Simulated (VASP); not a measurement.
# NiPt3 (P4/mmm) in VASP: single point with PBE

Aim: the single point of NiPt3 with PBE.

Everything below comes from runs of VASP 6.6.1. Logs are shortened: lines on timing, memory, paths and dates and some standing lists are left out, and cuts for length are marked.

## (1) The cell of the first run

It takes space group P4/mmm (No. 123, tetragonal). The conventional cell has a = 2.743 Å, b = 2.743 Å, c = 7.757 Å, α = 90.00°, β = 90.00°, γ = 90.00°. Ni (site symmetry 4/mmm) has 8 Pt at 2.74 Å and 4 Ni at 2.74 Å within 3.6 Å. Within 3.6 Å of Pt (site symmetry 4mm) lie 4 Ni at 2.74 Å and 8 Pt at 2.74 Å. Within 3.6 Å of Pt (site symmetry 4/mmm) lie 12 Pt at 2.74 Å.

## (2) Single point, PBE, collinear spin, ferromagnetic start

Contents of INCAR:

```
SYSTEM = NiPt3
PREC = Accurate
ENCUT = 600
EDIFF = 1E-6
ISMEAR = 0
SIGMA = 0.1
LREAL = .False.
LASPH = .True.
NELM = 200
ALGO = Normal
ISIF = 2
LWAVE = .False.
LCHARG = .False.
ISPIN = 2
MAGMOM = 2 0 0 0
LORBIT = 11
LMAXMIX = 4
GGA = PE
NBANDS = 32
GGA_COMPAT = .False.
```

Contents of KPOINTS:

```
Automatic mesh
0
Gamma
  6 6 2
  0 0 0
```

Contents of POSCAR:

```
NiPt3
1.0
    2.7426462900      0.0000000000      0.0000000000
    0.0000000000      2.7426462900      0.0000000000
    0.0000000000      0.0000000000      7.7573751500
Ni Pt
1 3
Direct
    0.5000000000      0.5000000000      0.5000000000
    0.0000000000      0.0000000000      0.7500000000
    0.5000000000      0.5000000000      0.0000000000
    0.0000000000      0.0000000000      0.2500000000
```

Potentials or basis: VASP PAW PBE potentials, release 64 (Ni, Pt).

Command:

```sh
$ cat potpaw_PBE.64/Ni/POTCAR potpaw_PBE.64/Pt/POTCAR > POTCAR
$ mpirun -np 1 vasp_std > vasp.out
```

OUTCAR:

```text
SYSTEM = NiPt3
   PREC = Accurate
   ENCUT = 600
   EDIFF = 1E-6
   ISMEAR = 0
   LREAL = .False.
   LASPH = .True.
   NELM = 200
   ISIF = 2
   ISPIN = 2
   LORBIT = 11
   GGA = PE

 ion  position               nearest neighbor table
   1  0.500  0.500  0.500-   2 2.74   4 2.74   2 2.74   4 2.74   2 2.74   4 2.74   2 2.74   4 2.74

   2  0.000  0.000  0.750-   1 2.74   3 2.74   1 2.74   3 2.74   1 2.74   3 2.74   1 2.74   3 2.74

   3  0.500  0.500  0.000-   2 2.74   4 2.74   2 2.74   4 2.74   2 2.74   4 2.74   2 2.74   4 2.74

   4  0.000  0.000  0.250-   1 2.74   3 2.74   1 2.74   3 2.74   1 2.74   3 2.74   1 2.74   3 2.74

  LATTYP: Found a simple tetragonal cell.
 ALAT       =     2.7426462900
 C/A-ratio  =     2.8284271210

  Lattice vectors:

 A1 = (   2.7426462900,   0.0000000000,   0.0000000000)
 A2 = (   0.0000000000,   2.7426462900,   0.0000000000)
 A3 = (   0.0000000000,   0.0000000000,   7.7573751500)

Analysis of symmetry for initial positions (statically):
=====================================================================
 Subroutine PRICEL returns:
 Original cell was already a primitive cell.

 Routine SETGRP: Setting up the symmetry group for a
 simple tetragonal supercell.

 Subroutine GETGRP returns: Found 16 space group operations
 (whereof 16 operations were pure point group operations)
 out of a pool of 16 trial point group operations.

The static configuration has the point symmetry D_4h.

Analysis of symmetry for dynamics (positions and initial velocities):
=====================================================================
 Subroutine PRICEL returns:
 Original cell was already a primitive cell.

 Routine SETGRP: Setting up the symmetry group for a
 simple tetragonal supercell.

 Subroutine GETGRP returns: Found 16 space group operations
 (whereof 16 operations were pure point group operations)
 out of a pool of 16 trial point group operations.

The dynamic configuration has the point symmetry D_4h.

Analysis of structural, dynamic, and magnetic symmetry:
=====================================================================
 Subroutine PRICEL returns:
 Original cell was already a primitive cell.

 Routine SETGRP: Setting up the symmetry group for a
 simple tetragonal supercell.

 Subroutine GETGRP returns: Found 16 space group operations
 (whereof 16 operations were pure point group operations)
 out of a pool of 16 trial point group operations.

The overall configuration has the point symmetry D_4h.

 Subroutine INISYM returns: Found 16 space group operations
 (whereof 16 operations are pure point group operations),
 and found     1 'primitive' translations

----------------------------------------------------------------------------------------

                                     Primitive cell

  volume of cell :      58.3518

  direct lattice vectors                    reciprocal lattice vectors
     2.742646290  0.000000000  0.000000000     0.364611362  0.000000000  0.000000000
     0.000000000  2.742646290  0.000000000     0.000000000  0.364611362  0.000000000
     0.000000000  0.000000000  7.757375150     0.000000000  0.000000000  0.128909584

  length of vectors
     2.742646290  2.742646290  7.757375150     0.364611362  0.364611362  0.128909584

  position of ions in fractional coordinates (direct lattice)
     0.500000000  0.500000000  0.500000000
     0.000000000  0.000000000  0.750000000
     0.500000000  0.500000000  0.000000000
     0.000000000  0.000000000  0.250000000

  ion indices of the primitive-cell ions
   primitive index   ion index
                 1           1
                 2           2
                 3           3
                 4           4

----------------------------------------------------------------------------------------

 KPOINTS: Automatic mesh

Automatic generation of k-mesh.
 Grid dimensions read from file:
 generate k-points for:    6    6    2

 Generating k-lattice:

  Cartesian coordinates                     Fractional coordinates (reciprocal lattice)
     0.060768560  0.000000000  0.000000000     0.166666667  0.000000000  0.000000000
     0.000000000  0.060768560  0.000000000     0.000000000  0.166666667  0.000000000
     0.000000000  0.000000000  0.064454792     0.000000000  0.000000000  0.500000000

  Length of vectors
     0.060768560  0.060768560  0.064454792

  Shift w.r.t. Gamma in fractional coordinates (k-lattice)
     0.000000000  0.000000000  0.000000000

 Subroutine IBZKPT returns following result:
 ===========================================

 Found     20 irreducible k-points:

 Following reciprocal coordinates:
            Coordinates               Weight
  0.000000  0.000000  0.000000      1.000000
  0.166667  0.000000  0.000000      4.000000
  0.333333  0.000000  0.000000      4.000000
  0.500000  0.000000  0.000000      2.000000
  0.166667  0.166667  0.000000      4.000000
  0.333333  0.166667  0.000000      8.000000
[... 12 lines left out ...]
  0.500000  0.333333  0.500000      4.000000
  0.500000  0.500000  0.500000      1.000000
   k-points           NKPTS =     20   k-points in BZ     NKDIM =     20   number of bands    NBANDS=     32
   number of dos      NEDOS =    301   number of ions     NIONS =      4
   total plane-waves  NPLWV =  36864
   dimension x,y,z NGX =    24 NGY =   24 NGZ =   64
   dimension x,y,z NGXF=    48 NGYF=   48 NGZF=  128
   ions per type =               1   3
   NGX,Y,Z   is equivalent  to a cutoff of  14.55, 14.55, 13.72 a.u.
   NGXF,Y,Z  is equivalent  to a cutoff of  29.10, 29.10, 27.43 a.u.
 SYSTEM =  NiPt3
   PREC   = accura    normal or accurate (medium, high low for compatibility)
   ISTART =      0    job   : 0-new  1-cont  2-samecut
   ICHARG =      2    charge: 1-file 2-atom 10-const
   ISPIN  =      2    spin polarized calculation?
   LNONCOLLINEAR =      F non collinear calculations
   LSORBIT =      F    spin-orbit coupling
   LASPH  =      T    aspherical Exc in radial PAW
   ENCUT  =  600.0 eV  44.10 Ry    6.64 a.u.   5.48  5.48 15.49*2*pi/ulx,y,z
   NELM   =    200;   NELMIN=  2; NELMDL= -5     # of ELM steps
   EDIFF  = 0.1E-05   stopping-criterion for ELM
   LREAL  =      F    real-space projection
   EDIFFG = 0.1E-04   stopping-criterion for IOM
   NSW    =      0    number of steps for IOM
   IBRION =     -1    ionic relax: 0-MD 1-quasi-New 2-CG
   NFREE  =      0    steps in history (QN), initial steepest desc. (CG)
   ISIF   =      2    stress and relaxation
   ISYM   =      2    0-nonsym 1-usesym 2-fastsym
   POTIM  = 0.5000    time-step for ionic-motion
   TEBEG  =    0.0;   TEEND  =   0.0 temperature during run
   PSTRESS=    0.0 pullay stress
   NELECT =      40.0000    total number of electrons
   NUPDOWN=      -1.0000    fix difference up-down
   EMIN   =  10.00;   EMAX   =-10.00  energy-range for DOS
   EFERMI =   0.00;   METHOD = LEGACY
   ISMEAR =     0;   SIGMA  =   0.10  broadening in eV -4-tet -1-fermi 0-gaus
   EFERMI_NEDOS =   21; number of points for ismear=-14 and -15
   IALGO  =     38    algorithm
   IMIX   =      4    mixing-type and parameters
     AMIX     =   0.40;   BMIX     =  1.00
     AMIX_MAG =   1.60;   BMIX_MAG =  1.00
  volume/ion in A,a.u.               =      14.59        98.44
  Fermi-wavevector in a.u.,A,eV,Ry     =   1.443478  2.727777 28.349472  2.083627
  Thomas-Fermi vector in A             =   2.561881
   LORBIT       =     11    0 simple, 1 ext, 2 COOP (PROOUT), +10 PAW based schemes
   GGA     = PE    functional components
   LHFCALC =     F    Hartree Fock is set to
   AEXX    =    0.0000 exact exchange contribution
   IVDW    =     0    specifies the selected vdW correction
   LEPSILON=     F    determine dielectric tensor
   LRPA    =     F    only Hartree local field effects (RPA)
 spin polarized calculation
 Gauss-broadening in eV      SIGMA  =   0.10
  energy-cutoff  :      600.00
  volume of cell :       58.35
 maximum number of plane-waves:      1974
 NGX is ok and might be reduce to    24
   NGX = 11   NGY = 11   NGZ = 31

 number of electron      40.0000012 magnetization       1.5612976

 Free energy of the ion-electron system (eV)
  ---------------------------------------------------
  ext. energy  EPLUGINS =         0.00000000
  ---------------------------------------------------
  free energy    TOTEN  =       -23.81690670 eV

  energy without entropy =      -23.78259165  energy(sigma->0) =      -23.79974917

 E-fermi :  10.2260     XC(G=0): -13.1992

 val. band max:       10.2259357097   @ k =   0.5000   0.3333   0.0000
 cond. band min:      10.2319674676   @ k =   0.3333   0.1667   0.5000
 fundamental gap:      0.0060317579
 Fermi energy:        10.2259803503

 spin component 1

 k-point     1 :       0.0000    0.0000    0.0000
  band No.  band energies     occupation
      1       0.3826      1.00000
      2       2.8435      1.00000
      3       3.0661      1.00000
      4       3.7244      1.00000
      5       4.7062      1.00000
      6       4.8452      1.00000
[... 689 lines left out ...]
     31      20.8526      0.00000
     32      21.2732      0.00000
 Fermi energy:        10.2259803503

 spin component 2

 k-point     1 :       0.0000    0.0000    0.0000
  band No.  band energies     occupation
      1       0.4096      1.00000
      2       2.8767      1.00000
      3       3.1343      1.00000
      4       3.8398      1.00000
      5       4.7815      1.00000
      6       4.9751      1.00000
[... 689 lines left out ...]
     31      20.9013      0.00000
     32      21.3071      0.00000

------------------------ aborting loop because EDIFF is reached ----------------------------------------

  FORCE on cell =-STRESS in cart. coord.  units (eV):
  Direction    XX          YY          ZZ          XY          YZ          ZX
  --------------------------------------------------------------------------------------
  -------------------------------------------------------------------------------------
  Total        0.8348796      0.8348796      0.6008063      0.0000000      0.0000000      0.0000000
  in kB       22.9234522     22.9234522     16.4964551      0.0000000      0.0000000      0.0000000
  external PRESSURE =      20.7811199 kB  Pullay stress =       0.0000000 kB

 VOLUME and BASIS-vectors are now :
 -----------------------------------------------------------------------------
  energy-cutoff  :      600.00
  volume of cell :       58.35
      direct lattice vectors                 reciprocal lattice vectors
     2.742646290  0.000000000  0.000000000     0.364611362  0.000000000  0.000000000
     0.000000000  2.742646290  0.000000000     0.000000000  0.364611362  0.000000000
     0.000000000  0.000000000  7.757375150     0.000000000  0.000000000  0.128909584

 POSITION                                       TOTAL-FORCE (eV/Angst)
 -----------------------------------------------------------------------------------
      1.37132      1.37132      3.87869        -0.000000      0.000000      0.000000
      0.00000      0.00000      5.81803         0.000000      0.000000     -1.691218
      1.37132      1.37132      0.00000        -0.000000      0.000000      0.000000
      0.00000      0.00000      1.93934        -0.000000      0.000000      1.691218
 -----------------------------------------------------------------------------------
    total drift:                                0.000000      0.000000     -0.000000

  FREE ENERGIE OF THE ION-ELECTRON SYSTEM (eV)
  ---------------------------------------------------
  free  energy   TOTEN  =       -23.8169066951 eV

  energy  without entropy=      -23.7825916477  energy(sigma->0) =      -23.79974917

 total charge

# of ion       s       p       d       tot
------------------------------------------
    1        0.392   0.378   8.253   9.023
    2        0.659   0.608   8.018   9.285
    3        0.659   0.659   8.056   9.374
    4        0.659   0.608   8.018   9.285
--------------------------------------------------
tot          2.368   2.253  32.345  36.965

 magnetization (x)

# of ion       s       p       d       tot
------------------------------------------
    1       -0.001  -0.004   0.824   0.819
    2       -0.003  -0.010   0.275   0.262
    3       -0.003  -0.006   0.240   0.231
    4       -0.003  -0.010   0.275   0.262
--------------------------------------------------
tot         -0.009  -0.031   1.613   1.574
```

Run time: 98 s. Hardware: 1 thread of Intel Xeon (Emerald Rapids), shared host; peak memory 0.25 GiB.

What came out:

* Free energy: -23.8169 eV
* Pressure: 2.1 GPa
* Largest force: 1.691 eV/Å
* Net moment: 1.56 μB per cell
* Site moments: Ni +0.82; Pt +0.26, +0.23 (each value once) μB
* Valence electrons inside the program's atomic spheres: Ni 9.02; Pt 9.29, 9.37 (each value once)

Forces on the atoms (eV/Å):
```
Ni   0.000  0.000  0.000
Pt   0.000  0.000 -1.691
Pt   0.000  0.000  0.000
Pt   0.000  0.000  1.691
```

Stress tensor (GPa, compression positive):
```
2.29 0.00 0.00
0.00 2.29 0.00
0.00 0.00 1.65
```

Caveat: the k points lie up to 0.40 Å⁻¹ apart; spin-orbit coupling is left out, which moves the levels of the heavy elements; forces of over 1 eV/Å act on the atoms, so gaps and moduli don't describe the material at rest.
